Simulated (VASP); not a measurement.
LiCl (rock salt) relaxed at rising pressure, in one space group throughout; other phases were not tried. The pressures are those reached. All values below come from PBE GGA, VASP's PBE PAW potentials (set 64) (plane waves; VASP).

```
P (GPa)  V (Å³/atom)    k-mesh
-------  -----------  --------
0.10          16.975     9×9×9
4.82          15.140     9×9×9
9.96          13.909     9×9×9
20.05         12.397  10×10×10
30.03         11.429  10×10×10
```

A change of mesh leaves a small step in the series.

Q: Fit an equation of state and predict the volume at 44.92 GPa.

A: Least squares on the third-order Birch-Murnaghan form, P = (3B0/2)(y⁷ − y⁵)[1 + (3/4)(B′ − 4)(y² − 1)] with y = (V0/V)^(1/3), gives V0 = 17.026 Å³/atom, B0 = 32 GPa and B′ = 4.3, and so 10.438 Å³/atom. The run gave 10.432 Å³/atom, -0.1 % from the fit.

Pressures at which the relaxation failed are left out.

The compound is LiCl in the rock salt structure. The cell was relaxed at this level at each pressure.
